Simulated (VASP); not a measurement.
Level of theory: LDA (Ceperley-Alder, Perdew-Zunger), VASP's LDA PAW potentials (set 64) (plane waves; VASP 6.6.1).

VASP ran on this input.

**INCAR**
```
SYSTEM = Be2C
PREC = Accurate; ENCUT = 520; LREAL = .False.
LASPH = .True.
EDIFF = 1E-6; NELM = 100; ALGO = Normal
ISMEAR = 0; SIGMA = 0.05
IBRION = 2; NSW = 60; ISIF = 3
EDIFFG = -0.02
LWAVE = .False.; LCHARG = .False.
```

**KPOINTS**
```
Automatic mesh
0
Gamma
8 8 8
0 0 0
```

File POSCAR:
```
Be2C
1
    0.0000000000     2.1360671426     2.1360671426
    2.1360671426     0.0000000000     2.1360671426
    2.1360671426     2.1360671426     0.0000000000
Be C
2 1
Direct
  0.2500000000   0.2500000000   0.2500000000
  0.7500000000   0.7500000000   0.7500000000
  0.0000000000   0.0000000000   0.0000000000
```

POTCAR, in this order: Be C (LDA.64 set). Program: vasp_std.

The run wrote:

**OUTCAR**
```
 ion  position               nearest neighbor table
   1  0.250  0.250  0.250-   3 1.85   3 1.85   3 1.85   3 1.85   2 2.14   2 2.14   2 2.14   2 2.14
                             2 2.14   2 2.14
   2  0.750  0.750  0.750-   3 1.85   3 1.85   3 1.85   3 1.85   1 2.14   1 2.14   1 2.14   1 2.14
                             1 2.14   1 2.14
   3  0.000  0.000  0.000-   2 1.85   2 1.85   2 1.85   1 1.85   2 1.85   1 1.85   1 1.85   1 1.85
  LATTYP: Found a face centered cubic cell.
 ALAT       =     4.2721342852
 Subroutine PRICEL returns:
 Original cell was already a primitive cell.
 Subroutine GETGRP returns: Found 48 space group operations
The static configuration has the point symmetry O_h .
The dynamic configuration has the point symmetry O_h .
 Subroutine INISYM returns: Found 48 space group operations
 Subroutine IBZKPT returns following result:
 Found     29 irreducible k-points:

 Following reciprocal coordinates:
            Coordinates               Weight
  0.000000  0.000000  0.000000      1.000000
  0.125000  0.000000  0.000000      8.000000
  0.250000  0.000000  0.000000      8.000000
  0.375000  0.000000  0.000000      8.000000
  0.500000  0.000000  0.000000      4.000000
  0.125000  0.125000  0.000000      6.000000
...
```

**OSZICAR**
```
       N       E                     dE             d eps       ncg     rms          rms(c)
DAV:   1     0.203012576248E+01    0.20301E+01   -0.42800E+03   464   0.927E+02
DAV:   2    -0.204045585675E+02   -0.22435E+02   -0.21509E+02   768   0.114E+02
DAV:   3    -0.206682181859E+02   -0.26366E+00   -0.26366E+00   536   0.149E+01
DAV:   4    -0.206688531358E+02   -0.63495E-03   -0.63495E-03   712   0.729E-01
DAV:   5    -0.206688535264E+02   -0.39059E-06   -0.39059E-06   560   0.112E-02    0.561E+00
DAV:   6    -0.195276219219E+02    0.11412E+01   -0.45513E+00   496   0.120E+01    0.221E+00
DAV:   7    -0.194514438454E+02    0.76178E-01   -0.15658E-01   624   0.289E+00    0.127E+00
DAV:   8    -0.194302439697E+02    0.21200E-01   -0.15071E-02   464   0.112E+00    0.140E-01
DAV:   9    -0.194302502651E+02   -0.62954E-05   -0.78592E-05   688   0.908E-02    0.102E-01
DAV:  10    -0.194302553817E+02   -0.51166E-05   -0.25144E-05   568   0.409E-02    0.753E-03
DAV:  11    -0.194302548822E+02    0.49954E-06   -0.97915E-07   376   0.732E-03
   1 F= -.19430255E+02 E0= -.19430255E+02  d E =-.194303E+02
```

OUTCAR:
```
------------------------ aborting loop because EDIFF is reached ----------------------------------------
  FORCE on cell =-STRESS in cart. coord.  units (eV):
  Direction    XX          YY          ZZ          XY          YZ          ZX
  --------------------------------------------------------------------------------------
  Total        0.0032593      0.0032593      0.0032593      0.0000000      0.0000000     -0.0000000
  in kB        0.2678946      0.2678946      0.2678946      0.0000000      0.0000000     -0.0000000
  external PRESSURE =       0.2678946 kB  Pullay stress =       0.0000000 kB
  volume of cell :       19.49
      direct lattice vectors                 reciprocal lattice vectors
     0.000000000  2.136067143  2.136067143    -0.234075039  0.234075039  0.234075039
     2.136067143  0.000000000  2.136067143     0.234075039 -0.234075039  0.234075039
     2.136067143  2.136067143  0.000000000     0.234075039  0.234075039 -0.234075039
  FREE ENERGIE OF THE ION-ELECTRON SYSTEM (eV)
  ---------------------------------------------------
  free  energy   TOTEN  =       -19.4302548822 eV

  energy  without entropy=      -19.4302548822  energy(sigma->0) =      -19.43025488

 reached required accuracy - stopping structural energy minimisation
```
(Selected blocks of OUTCAR.)

The compound is Be2C in the antifluorite structure. It was relaxed first. The start is the result of an earlier pass.
